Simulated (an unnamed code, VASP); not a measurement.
# Cross-check of GaAs between VASP and the unnamed code

Aim: how closely do two programs agree when they are given the same cell, functional and k mesh? The cell is taken from a series of runs on this material, whose earlier steps may have relaxed, scaled, displaced or heated it; both programs get it as it stands.

Program: the unnamed code. Level of theory: plane waves, with VASP 6.6.1 beside it; PBEsol. Results are calculated unless marked as measured.

**1. The starting structure**

It takes space group F-43m (No. 216, cubic). Conventional cell: a = 5.657 Å, b = 5.657 Å, c = 5.657 Å, α = 90.00°, β = 90.00°, γ = 90.00°. Nearest to As lie 4 Ga at 2.45 Å. Nearest to Ga lie 4 As at 2.45 Å. Farther neighbours are not listed.

Coordinates:

```
As Ga
1.0
     0.00000    2.82843    2.82843
     2.82843    0.00000    2.82843
     2.82843    2.82843    0.00000
As Ga
1 1
Direct
  0.75000 0.75000 0.75000
  0.00000 0.00000 0.00000
```

**2. VASP: relaxation of cell and atoms, PBEsol, pair 1**

The relaxed volume is the usual yardstick between codes: in a stiff, nearly cubic crystal its relative difference is about their pressure difference at one cell divided by the bulk modulus.

Lines of VASP's logs that name or quote its potential files are left out.

File INCAR:

```
SYSTEM = GaAs
PREC = Accurate
ENCUT = 500
EDIFF = 1E-07
NELM = 120
ISMEAR = -1
SIGMA = 0.02
LREAL = .FALSE.
ALGO = Normal
GGA = PS
NBANDS = 15
LORBIT = 11
LWAVE = .FALSE.
LCHARG = .FALSE.
ISIF = 3
IBRION = 2
NSW = 80
EDIFFG = -0.005
LASPH = .TRUE.
GGA_COMPAT = .FALSE.
NELMIN = 4
EFERMI = MIDGAP
KPAR = 2
```

File POSCAR:

```
GaAs
1.0
    0.0000000000      2.8284271200      2.8284271200
    2.8284271200      0.0000000000      2.8284271200
    2.8284271200      2.8284271200      0.0000000000
As Ga
1 1
Direct
    0.7500000000      0.7500000000      0.7500000000
    0.0000000000      0.0000000000      0.0000000000
```

File KPOINTS:

```
Automatic mesh
0
Gamma
10 10 10
0 0 0
```

PAW data sets: As and Ga_d (PBE family, release 64).

Launch:

```bash
$ mpirun -np 2 vasp_std
```

Numbers of over 12 decimals in the logs are rounded to 6 here.

The program printed:

```text
[banner, memory and clock lines left out]
running    2 mpi-ranks, on    1 nodes
 distrk:  each k-point on    1 cores,    2 groups
 distr:  one band on    1 cores,    1 groups

 POSCAR found type information on POSCAR AsGa
 POSCAR found :  2 types and       2 ions
|                                                                             |
|               ----> ADVICE to this user running VASP <----                  |
|                                                                             |
|     You enforced a specific xc type in the INCAR file but a different       |
|     [... a line on the potential file left out ...]
|     I HOPE YOU KNOW WHAT YOU ARE DOING!                                     |
|                                                                             |

 LDA part: xc-table for (Slater+PW92), standard interpolation
 POSCAR, INCAR and KPOINTS ok, starting setup
 FFT: planning ... GRIDC
 FFT: planning ... GRID_SOFT
 FFT: planning ... GRID
 WAVECAR not read
 entering main loop
       N       E                     dE             d eps       ncg     rms          rms(c)
DAV:   1     0.791149860053E+02    0.79115E+02   -0.88855E+03  1474   0.161E+03
DAV:   2    -0.309690299750E+01   -0.82212E+02   -0.78545E+02  1571   0.305E+02
DAV:   3    -0.919521431905E+01   -0.60983E+01   -0.60755E+01  1683   0.673E+01
DAV:   4    -0.928878603648E+01   -0.93572E-01   -0.93560E-01  1709   0.925E+00
DAV:   5    -0.929017064654E+01   -0.13846E-02   -0.13846E-02  1782   0.997E-01    0.293E+00
DAV:   6    -0.912456009087E+01    0.16561E+00   -0.23720E-01  2162   0.978E+00    0.173E+00
DAV:   7    -0.909296400765E+01    0.31596E-01   -0.60578E-02  2126   0.215E+00    0.535E-01
DAV:   8    -0.909116409292E+01    0.17999E-02   -0.93490E-03  1774   0.117E+00    0.103E-01
DAV:   9    -0.909132695666E+01   -0.16286E-03   -0.70225E-04  1793   0.343E-01    0.428E-02
DAV:  10    -0.909135663461E+01   -0.29678E-04   -0.51541E-05  2076   0.731E-02    0.230E-02
DAV:  11    -0.909137705309E+01   -0.20418E-04   -0.24243E-05  1536   0.511E-02    0.238E-03
DAV:  12    -0.909137709287E+01   -0.39774E-07   -0.82310E-07  1829   0.141E-02
   1 F= -.90913771E+01 E0= -.90913771E+01  d E =-.909138E+01
 curvature:   0.00 expect dE= 0.000E+00 dE for cont linesearch  0.000E+00
 trial: gam= 0.00000 g(F)=  0.298E-46 g(S)=  0.288E-03 ort = 0.000E+00 (trialstep = 0.100E+01)
 search vector abs. value=  0.288E-03
 bond charge predicted
       N       E                     dE             d eps       ncg     rms          rms(c)
DAV:   1    -0.909468190312E+01   -0.33049E-02   -0.39828E-02  1788   0.373E+00    0.325E-01
DAV:   2    -0.909217198266E+01    0.25099E-02   -0.41165E-03  1753   0.140E+00    0.149E-01
DAV:   3    -0.909153821260E+01    0.63377E-03   -0.68302E-04  1816   0.498E-01    0.326E-02
DAV:   4    -0.909147963903E+01    0.58574E-04   -0.68080E-05  1649   0.111E-01    0.113E-02
DAV:   5    -0.909147048054E+01    0.91585E-05   -0.51342E-06  1747   0.305E-02    0.243E-03
DAV:   6    -0.909147036935E+01    0.11119E-06   -0.32357E-07  1597   0.742E-03    0.147E-03
DAV:   7    -0.909147039752E+01   -0.28173E-07   -0.59434E-08   915   0.443E-03
   2 F= -.90914704E+01 E0= -.90914704E+01  d E =-.933047E-04
 trial-energy change:   -0.000093  1 .order   -0.000094   -0.000288    0.000101
 step:   0.7409(harm=  0.7409)  dis= 0.00000  next Energy=    -9.091484 (dE=-0.107E-03)
 bond charge predicted
       N       E                     dE             d eps       ncg     rms          rms(c)
DAV:   1    -0.909170036782E+01   -0.23000E-03   -0.26640E-03  1795   0.957E-01    0.845E-02
DAV:   2    -0.909153142481E+01    0.16894E-03   -0.27961E-04  1760   0.372E-01    0.386E-02
DAV:   3    -0.909148976611E+01    0.41659E-04   -0.44604E-05  1837   0.127E-01    0.859E-03
DAV:   4    -0.909148609816E+01    0.36679E-05   -0.44714E-06  1621   0.280E-02    0.295E-03
DAV:   5    -0.909148561417E+01    0.48399E-06   -0.34691E-07  1584   0.794E-03    0.616E-04
DAV:   6    -0.909148561313E+01    0.10455E-08   -0.17586E-08   831   0.173E-03
   3 F= -.90914856E+01 E0= -.90914856E+01  d E =-.108520E-03
 curvature:  -0.37 expect dE=-0.756E-07 dE for cont linesearch -0.756E-07
 trial: gam=-0.02590 g(F)=  0.574E-46 g(S)=  0.204E-06 ort = 0.767E-05 (trialstep = 0.948E+00)
 search vector abs. value=  0.245E-09
 reached required accuracy - stopping structural energy minimisation
```

From OUTCAR (step 2):

```text
ion  position               nearest neighbor table
   1  0.750  0.750  0.750-   2 2.45   2 2.45   2 2.45   2 2.45
   2  0.000  0.000  0.000-   1 2.45   1 2.45   1 2.45   1 2.45

  LATTYP: Found a face centered cubic cell.
 ALAT       =     5.6568542400

 Subroutine GETGRP returns: Found 24 space group operations
 (whereof 24 operations were pure point group operations)

The static configuration has the point symmetry T_d .

 Found     47 irreducible k-points:

   k-points           NKPTS =     47   k-points in BZ     NKDIM =     47   number of bands    NBANDS=     15

   dimension x,y,z NGX =    30 NGY =   30 NGZ =   30
   dimension x,y,z NGXF=    60 NGYF=   60 NGZF=   60

   ENCUT  =  500.0 eV  36.75 Ry    6.06 a.u.   7.29  7.29  7.29*2*pi/ulx,y,z

   NELECT =      18.0000    total number of electrons

 k-points in reciprocal lattice and weights: Automatic mesh
   0.00000000  0.00000000  0.00000000       0.001
   0.10000000  0.00000000  0.00000000       0.008
   0.20000000  0.00000000  0.00000000       0.008
   0.30000000  0.00000000  0.00000000       0.008
   0.40000000  0.00000000  0.00000000       0.008
   0.50000000  0.00000000  0.00000000       0.004
   0.10000000  0.10000000  0.00000000       0.006
   0.20000000  0.10000000  0.00000000       0.024
   0.30000000  0.10000000  0.00000000       0.024
[...]
-0.30000000  0.40000000  0.20000000       0.024
  -0.30000000  0.50000000  0.20000000       0.012

 average (electrostatic) potential at core
       1 -50.2579       2 -66.2672

 E-fermi :   3.9769

 k-point     1 :       0.0000    0.0000    0.0000
  band No.  band energies     occupation
    ...
      5     -10.9292      2.00000
      6      -8.9593      2.00000
      7       3.7567      1.99997
      8       3.7567      1.99997
      9       3.7567      1.99997
     10       4.1751      0.00010
     11       7.4461      0.00000
     12       7.4461      0.00000
     13       7.4461      0.00000
     14      11.1315      0.00000
    ...

 k-point     2 :       0.1000    0.0000    0.0000
  band No.  band energies     occupation
    ...
      5     -10.9293      2.00000
      6      -8.8419      2.00000
      7       2.2162      2.00000
      8       3.5974      2.00000
      9       3.5974      2.00000
     10       5.1647      0.00000
     11       7.6807      0.00000
     12       7.6818      0.00000
     13       7.6818      0.00000
     14      11.7940      0.00000
    ...

 k-point     3 :       0.2000    0.0000    0.0000
  band No.  band energies     occupation
    ...
      5     -10.9293      2.00000
      6      -8.5049      2.00000
      7       0.4364      2.00000
      8       3.2545      2.00000
      9       3.2545      2.00000
     10       5.2640      0.00000
     11       8.1404      0.00000
     12       8.1404      0.00000
     13       8.8268      0.00000
     14      12.6442      0.00000
    ...

  Total        0.0016796      0.0016796      0.0016796     -0.0000000      0.0000000     -0.0000000
  in kB        0.0592642      0.0592642      0.0592642     -0.0000000      0.0000000     -0.0000000
  external PRESSURE =       0.0592642 kB  Pullay stress =       0.0000000 kB

  energy-cutoff  :      500.00
  volume of cell :       45.41
      direct lattice vectors                 reciprocal lattice vectors
    -0.000000000  2.831617636  2.831617636    -0.176577513  0.176577513  0.176577513
     2.831617636  0.000000000  2.831617636     0.176577513 -0.176577513  0.176577513
     2.831617636  2.831617636  0.000000000     0.176577513  0.176577513 -0.176577513

 POSITION                                       TOTAL-FORCE (eV/Angst)
 -----------------------------------------------------------------------------------
      4.24743      4.24743      4.24743        -0.000000     -0.000000     -0.000000
      0.00000      0.00000      0.00000         0.000000      0.000000      0.000000
 -----------------------------------------------------------------------------------
    total drift:                                0.000000      0.000000     -0.000000

  FREE ENERGIE OF THE ION-ELECTRON SYSTEM (eV)
  ---------------------------------------------------
  free  energy   TOTEN  =        -9.0914856131 eV

  energy  without entropy=       -9.0914855676  energy(sigma->0) =       -9.09148559

 reached required accuracy - stopping structural energy minimisation

 total charge
# of ion       s       p       d       tot
------------------------------------------
    1        1.213   1.586   0.031   2.830
    2        0.884   0.798   9.993  11.675
--------------------------------------------------
tot          2.097   2.383  10.024  14.504

[... 3 further parts left out ...]
```

The run keeps the 24 symmetry operations of its start, so it cannot find a distortion of lower symmetry.

**3. The unnamed code: relaxation of cell and atoms, PBEsol, pair 1**

The unnamed code runs on its PAW soft_1 files.

The same cell, functional, mesh and smearing now go to the unnamed code.

File input.yaml:

```yaml
crystal:
  lattice:
    - [0.0, 2.82842712, 2.82842712]
    - [2.82842712, 0.0, 2.82842712]
    - [2.82842712, 2.82842712, 0.0]
  atoms:
    - { symbol: As, position: [0.75, 0.75, 0.75] }
    - { symbol: Ga, position: [0.0, 0.0, 0.0] }
kpoints:
  mp_grid: { grid: [10, 10, 10] }
scf:
  occupations: { method: fermi_dirac, width: 0.02 }
hamiltonian:
  xc: pbesol
  pseudopotentials: { kind: paw, paw: { folder: soft_1 }, xc_functional: pbe }
basis:
  ecutwfc: 600
output:
  forces: true
  stress: true
  write_density: true
  write_potential: true
  elf: true
  volumetric_format: npy
relax:
  f_tol: 0.005
  max_steps: 70
  cell: { stress_tol: 0.02, p_target: 0 }
```

Launch:

```bash
$ dft run input.yaml --threads 4 --pin off --max-ram 10240MiB --backend cpu --events-out ev --progress --plain --runs-dir out
```

The program printed:

```text
Engine: dft, aarch64-unknown-linux-gnu
Pseudopotentials: kind: paw
Pseudopotential: As, paw, valence charge 15, recommended cutoff 420 eV (normal), soft_1/As.paw
Pseudopotential: Ga, paw, valence charge 13, recommended cutoff 420 eV (normal), soft_1/Ga.paw
Functional definition: PBEsol
  exchange = pbesol_x
  correlation = pbesol_c
Crystal: 2 atoms, lattice volume = 45.255 Å³
Basis set: ecut = 600 eV, 1459 PW (Γ), exchange–correlation on 64×64×64 points (8 copies of the dense FFT grid, shifted against one another)
Bands: 18, of which v1, the nominal top of the filled ones, is band 14 counted from 1 (13 counted from 0)
Symmetry: 24 space group operations
Space group: F-43m (ITA 216), of the structure as read, at distance tolerance 3.6e-5 Å
k-points: 47 of 1000 (time reversal used)
Non-local potential: As, projectors of the file, l = 0: 2, l = 1: 2, l = 2: 3, l = 3: 1
Non-local potential: Ga, projectors of the file, l = 0: 2, l = 1: 2, l = 2: 3, l = 3: 1
PAW form: soft (Blöchl's): semilocal exchange-correlation on the pseudo side does not see the compensation charge
PAW frozen core: As, regenerated for the run's functional, and the local potential with it (the file was generated under x = pbe(κ = 0.804, μ = 0.219515), c = pbe(β = 0.066725))
PAW frozen core: Ga, regenerated for the run's functional, and the local potential with it (the file was generated under x = pbe(κ = 0.804, μ = 0.219515), c = pbe(β = 0.066725))
PAW one-centre angular grid: As, 590 points (default); XC on 64 Gauss nodes
PAW one-centre angular grid: Ga, 590 points (default); XC on 64 Gauss nodes
Initial density: superposition of atomic densities (chi_scale 0.1, normalization cell, long waves kept (reshape's long-wave potential 0.00 eV rms))
Initial wavefunctions: pseudopotential atomic-orbital guess
Functional: x = pbesol(κ = 0.804, μ = 0.123457), c = pbesol(β = 0.046)
SCF iter   1: F=—  HF=-8556.984038 eV  |F-HF|=—  |Δ(HF+E_count)|=         —  Δρ=4.30e-2  dr2=4.65e-1  ethr=3.10e-3  ⟨swp⟩=5.9  Hψ=3924  notcnv=0
preconditioner: auto → none  [insulator: Δε(μ)=0.484 eV  Ē_g=15.657 eV  σ=0.020 eV  W_gap=1.00  n_scr=14 (ndim 8)  ℏωp=23.4 eV  f_vac=0.001  D(μ)=0.00/eV (n_scr^D=0)  ε∞_Penn≈3.2]
SCF iter   2: F=—  HF=-8556.890284 eV  |F-HF|=—  |Δ(HF+E_count)|=   9.38e-2  Δρ=1.84e-2  dr2=8.30e-2  ethr=1.66e-3  ⟨swp⟩=2.0  Hψ=1410  notcnv=0
SCF iter   3: F=—  HF=-8556.876807 eV  |F-HF|=—  |Δ(HF+E_count)|=   1.35e-2  Δρ=4.92e-3  dr2=6.63e-3  ethr=2.96e-4  ⟨swp⟩=2.0  Hψ=1457  notcnv=0
SCF iter   4: F=—  HF=-8556.871387 eV  |F-HF|=—  |Δ(HF+E_count)|=   5.42e-3  Δρ=8.80e-4  dr2=1.16e-4  ethr=2.37e-5  ⟨swp⟩=2.1  Hψ=1466  notcnv=0
SCF iter   5: F=—  HF=-8556.871441 eV  |F-HF|=—  |Δ(HF+E_count)|=   5.41e-5  Δρ=1.92e-4  dr2=1.29e-5  ethr=4.15e-7  ⟨swp⟩=2.0  Hψ=1489  notcnv=0
SCF iter   6: F=—  HF=-8556.871438 eV  |F-HF|=—  |Δ(HF+E_count)|=   3.25e-6  Δρ=5.14e-5  dr2=1.05e-6  ethr=4.59e-8  ⟨swp⟩=2.0  Hψ=1504  notcnv=0
SCF iter   7: F=—  HF=-8556.871438 eV  |F-HF|=—  |Δ(HF+E_count)|=   2.19e-7  Δρ=1.06e-5  dr2=2.54e-8  ethr=3.57e-10  ⟨swp⟩=8.0  Hψ=6425  notcnv=0
SCF iter   8: F=-8556.871438 eV  HF=-8556.871438 eV  |F-HF|=1.78e-9  |Δ(HF+E_count)|=   1.79e-8  Δρ=2.58e-6  dr2=1.82e-9  ethr=9.09e-11  ⟨swp⟩=7.8  Hψ=5080  notcnv=0
SCF 1 converged in 8 iterations: F = -8556.871438 eV  dr2 = 1.82e-9
  greatest PAW one-centre occupation: 0.999 electrons in one spin orbital (limit 2), on the As atom at site 0 (counted from 0), in its partial waves of l = 2
relax step   1: F+E_penalty+E_count = -8556.87143800 eV  Δ(F+E_penalty+E_count) = +0.000e0 eV  max|allowed force component| = 3.036e-18 eV/Å  Δτ_max = 0.0000 Å  P = +0.098 GPa  Ω = 45.255 Å³  (8 SCF iters, dr2 threshold 1.00e-7 eV, accepted)
[...]
relax step   2: F+E_penalty+E_count = -8556.87145629 eV  Δ(F+E_penalty+E_count) = -1.829e-5 eV  max|allowed force component| = 1.030e-17 eV/Å  Δτ_max = 0.0000 Å  P = +0.017 GPa  Ω = 45.307 Å³  energy of the carried Pulay correction = -6.587e-7 eV  (3 SCF iters, dr2 threshold 2.41e-8 eV, accepted)
[...]
relax step   3: F+E_penalty+E_count = -8556.87145688 eV  Δ(F+E_penalty+E_count) = -5.876e-7 eV  max|allowed force component| = 1.028e-17 eV/Å  Δτ_max = 0.0000 Å  P = +0.018 GPa  Ω = 45.307 Å³  stress off target by 1.76e-2 GPa  SCF on the basis re-selected at this cell (its energy is not comparable with the rows above)  (5 SCF iters)
basis re-selected at this cell: Δ(F+E_penalty+E_count) = -5.876e-7 eV, ΔP = +0.000 GPa vs the last step (what re-selecting the basis moved, of the pressure what is left beyond the Pulay correction that the steps carried, after the strain that the cell walked since its last selection, with what the two solves' SCF thresholds leave and, on support functions, any second-order correction that the steps lacked; it is no m [...]
SCF converged after 5 iterations
Free energy (F): -8556.871457 eV
Harris-Foulkes:  -8556.871457 eV  (|F-HF|=0.00e0)
Internal energy: -8556.871457 eV  (E = F + TS)
E sigma→0 (E₀):  -8556.871457 eV
Entropy (-TS):   -0.000000 eV (-0.000 meV/atom)
Fermi energy:    7.976338 eV
--- Per-component energies (eV) ---
  E_band       = -324.490540
  E_kinetic    = 209.707363
  E_local      = -3664.531052  (includes V_loc(G=0)·N_el)
  E_nonlocal   = -483.783279
  E_hartree    = 2132.377228
  E_xc         = -132.873780
  E_vxc        = -129.868431  (∫ρ·V_xc dr)
  E_paw        = -3923.416583  (= ΣΔE_a)
  E_vpaw       = -520.769651  (= ΣTr[D̂ρ^β])
  E_aug_tail   = -0.000001  (compensation charges beyond the density's cutoff)
  E_ewald      = -2696.180762
  E_core_change = 1.829409  (= ΣΔE_core)
  E_smearing   = -0.000000  (= −TS)
  E_closure    = 0.000000  (closes the sum)
  Σ components = -8556.871457   (vs F -8556.871457, Δ=0.00e0)
--- Forces (eV/Å), atoms counted from 1 ---
  atom   1  As     0.00000000     0.00000000     0.00000000
  atom   2  Ga    -0.00000000    -0.00000000    -0.00000000
  max |Σ_I F_I| component: 1.64e-17 eV/Å
--- Stress (GPa, compression-positive) ---
        0.017588       0.000000       0.000000
        0.000000       0.017588       0.000000
        0.000000       0.000000       0.017588
  P = ⅓ Tr σ = 0.0176 GPa (0.176 kbar)
--- Band table (eV; the first three rows and the last of 47) ---
  k-point 0: bands = [... 10 lower, -4.9777, 7.7531, 7.7531, 7.7531, 8.1776, 11.4543, 11.4543, 11.4543]
  k-point 1: bands = [... 10 lower, -4.8601, 6.2143, 7.5939, 7.5939, 9.1664, 11.6877, 11.6901, 11.6901]
  k-point 2: bands = [... 10 lower, -4.5227, 4.4337, 7.2510, 7.2510, 9.2677, 12.1491, 12.1491, 12.8323]
  k-point 46: bands = [... 10 lower, -2.4272, 1.1010, 4.2722, 4.4450, 11.5835, 11.7419, 13.9840, 14.3726]
--- Relaxed structure (2 steps of the walk, 2 accepted, 1 SCFs on fresh bases) ---
  F+E_penalty+E_count = -8556.87145688 eV   max|allowed force component| = 1.028e-17 eV/Å   (the final SCF, on the basis selected at the relaxed cell)
  cell:  # Å, volume = 45.3073 Å³
    - [0, 2.829520, 2.829520]
    - [2.829520, 0, 2.829520]
    - [2.829520, 2.829520, 0]
  atoms:
    - { symbol: As, position: [0.750000, 0.750000, 0.750000] }
    - { symbol: Ga, position: [0, 0, 0] }
```

Together with a second run for the bands and any earlier pass of the relaxation (not shown), it took 9.2 s on 4 threads of Arm Neoverse V2, shared host.

**4. Differences**

Known differences besides the potentials themselves: the data sets hold 28 valence electrons in the unnamed code (on its PAW soft_1 files) and 18 in VASP; the cutoff is 600 eV in the unnamed code and 500 eV in VASP; the unnamed code makes its cores anew for this functional, VASP keeps those of its PBE data sets; the unnamed code adds a Pulay correction to the stress that steers its cell, VASP none. Total energies have different zeros and are not compared.

Compared:

```tsv
quantity	unnamed code	VASP	difference
volume (Å³)	45.31	45.41	-0.22 %
edge a after relaxation, in the typed setting (Å)	4.002	4.005	-0.07 %
```

**5. The unnamed code: relaxation of cell and atoms, PBEsol, pair 2**

The relaxed volume is the usual yardstick between codes: in a stiff, nearly cubic crystal its relative difference is about their pressure difference at one cell divided by the bulk modulus. This pair takes another cell of the material, with 4 atoms against 2 for the pair before.

The cell is taken from a series of runs on this material, whose earlier steps may have relaxed, scaled, displaced or heated it; both programs get it as it stands.

input.yaml, the sections that differ from step 3:

```yaml
crystal:
  lattice:
    - [4.0, 0.0, 0.0]
    - [-2.0, 3.46410162, 0.0]
    - [0.0, 0.0, 6.53197265]
  atoms:
    - { symbol: As, position: [0.33333333, 0.66666667, 0.375] }
    - { symbol: As, position: [0.66666667, 0.33333333, 0.875] }
    - { symbol: Ga, position: [0.33333333, 0.66666667, 0.0] }
    - { symbol: Ga, position: [0.66666667, 0.33333333, 0.5] }
kpoints:
  mp_grid: { grid: [10, 10, 5] }
# scf, hamiltonian, basis, output, relax: as in step 3
```

The program printed:

```text
[...]
Crystal: 4 atoms, lattice volume = 90.510 Å³
Basis set: ecut = 600 eV, 3009 PW (Γ), exchange–correlation on 64×64×108 points (8 copies of the dense FFT grid, shifted against one another)
Bands: 34, of which v1, the nominal top of the filled ones, is band 28 counted from 1 (27 counted from 0)
Symmetry: 12 space group operations
[...]
k-points: 42 of 500 (time reversal used)
[...]
--- Relaxed structure (5 steps of the walk, 5 accepted, 1 SCFs on fresh bases) ---
[...]
cell:  # Å, volume = 90.5840 Å³
    - [3.988400, 0, 0]
    - [-1.994200, 3.454056, 0]
    - [0, 0, 6.575417]
  atoms:
    - { symbol: As, position: [0.333333, 0.666667, 0.374480] }
    - { symbol: As, position: [0.666667, 0.333333, 0.874480] }
    - { symbol: Ga, position: [0.333333, 0.666667, 0.000520265] }
    - { symbol: Ga, position: [0.666667, 0.333333, 0.500520] }
[key lines of the parts left out:]
SCF converged after 5 iterations
Free energy (F): -17113.700312 eV
Fermi energy:    8.079327 eV
P = ⅓ Tr σ = 0.0001 GPa (0.001 kbar)
```

Together with a second run for the bands and any earlier pass of the relaxation (not shown), it took 70 s on 4 threads of Arm Neoverse N1, shared host.

(Part 1 of 2 ends here.)

[Lines on the potential files, build, host, timing and source positions are cut from VASP's logs without a mark.]

[Logs are printed without paths, hosts, clocks, repeated set-up lines and the standing remarks that a program may print on its own settings, such as how far it seeks lower states.]

[Hosts, paths, dates, database ids (printed as entryN), source tags and the programs' standing remarks are cut or masked in the printed files.]

[VASP runs that did not converge can be left out without a line of their own.]
